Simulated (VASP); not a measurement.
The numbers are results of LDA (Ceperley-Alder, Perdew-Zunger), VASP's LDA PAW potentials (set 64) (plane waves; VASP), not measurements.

VASP ran on this input.

### POSCAR
```
Si
1
    3.7136546887     0.0000000000     0.0000000000
    0.0000000000     3.7136546887     0.0000000000
    0.0000000000     0.0000000000     5.5183486931
Si
4
Direct
  1.0000000000   1.0000000000   1.0000000000
  0.5000000000   1.0000000000   0.2500000000
  0.5000000000   0.5000000000   0.5000000000
  1.0000000000   0.5000000000   0.7500000000
```

KPOINTS:
```
kpoints
0
G
  6 6 4
0 0 0
```

### INCAR
```
! general
SYSTEM               =  Si
PREC                 =  Accurate
ENCUT                =  500
LREAL                =  .FALSE.   ! projection in real space or not
LASPH                =  .TRUE.   ! aspherical one-centre terms

! electronic loop
EDIFF                =  1E-6   ! SCF stop (eV)
NELM                 =  100
ALGO                 =  Normal   ! blocked Davidson

! smearing
ISMEAR               =  0   ! Gaussian
SIGMA                =  0.05

! ions
IBRION               =  2
NSW                  =  30   ! most ionic steps
ISIF                 =  3   ! ions, shape and volume
EDIFFG               =  -0.01   ! ionic stop

! output
LWAVE                =  .FALSE.
LCHARG               =  .FALSE.

! other
LATTICE_CONSTRAINTS  =  .FALSE. .FALSE. .TRUE.
```

POTCAR, in this order: Si (LDA.64 set). Program: vasp_std.

What VASP printed:

File OSZICAR:
```
       N       E                     dE             d eps       ncg     rms          rms(c)
DAV:   1     0.289353880150E+02    0.28935E+02   -0.59453E+03   720   0.103E+03
DAV:   2    -0.219942065390E+02   -0.50930E+02   -0.46894E+02   996   0.146E+02
DAV:   3    -0.243027777134E+02   -0.23086E+01   -0.22820E+01   916   0.296E+01
DAV:   4    -0.243404601143E+02   -0.37682E-01   -0.37626E-01   880   0.467E+00
DAV:   5    -0.243412021813E+02   -0.74207E-03   -0.74188E-03   900   0.602E-01    0.756E+00
DAV:   6    -0.239269032838E+02    0.41430E+00   -0.21658E-01   792   0.258E+00    0.458E+00
DAV:   7    -0.237451829948E+02    0.18172E+00   -0.40705E-01   780   0.355E+00    0.368E-01
DAV:   8    -0.237451071218E+02    0.75873E-04   -0.25771E-02   820   0.110E+00    0.890E-02
DAV:   9    -0.237450019021E+02    0.10522E-03   -0.83470E-04   880   0.190E-01    0.792E-02
DAV:  10    -0.237450260751E+02   -0.24173E-04   -0.58063E-05   852   0.552E-02    0.732E-02
DAV:  11    -0.237450257728E+02    0.30231E-06   -0.30494E-06   764   0.129E-02
   1 F= -.23745026E+02 E0= -.23745024E+02  d E =-.237450E+02
```

OUTCAR:
```
------------------------ aborting loop because EDIFF is reached ----------------------------------------
  FORCE on cell =-STRESS in cart. coord.  units (eV):
  Direction    XX          YY          ZZ          XY          YZ          ZX
  --------------------------------------------------------------------------------------
  Total        2.6152614      2.6152614     -0.0179666      0.0000000      0.0000000      0.0000000
  in kB       55.0571233     55.0571233     -0.3782372      0.0000000      0.0000000      0.0000000
  external PRESSURE =      36.5786698 kB  Pullay stress =       0.0000000 kB
  volume of cell :       76.10
      direct lattice vectors                 reciprocal lattice vectors
     3.713654689  0.000000000  0.000000000     0.269276517  0.000000000  0.000000000
     0.000000000  3.713654689  0.000000000     0.000000000  0.269276517  0.000000000
     0.000000000  0.000000000  5.518348693     0.000000000  0.000000000  0.181213630
 POSITION                                       TOTAL-FORCE (eV/Angst)
 -----------------------------------------------------------------------------------
      0.00000      0.00000      0.00000         0.000000     -0.000000     -0.000000
      1.85683      0.00000      1.37959        -0.000000      0.000000      0.000000
      1.85683      1.85683      2.75917         0.000000     -0.000000     -0.000000
      0.00000      1.85683      4.13876         0.000000      0.000000     -0.000000
 -----------------------------------------------------------------------------------
    total drift:                               -0.000000      0.000000      0.000000
  FREE ENERGIE OF THE ION-ELECTRON SYSTEM (eV)
  ---------------------------------------------------
  free  energy   TOTEN  =       -23.7450257728 eV

  energy  without entropy=      -23.7450230466  energy(sigma->0) =      -23.74502441

 reached required accuracy - stopping structural energy minimisation
```
(Selected blocks of OUTCAR.)

The compound is Si in the diamond structure. This cell is a film held at an in-plane strain of -3 % and -3 %.
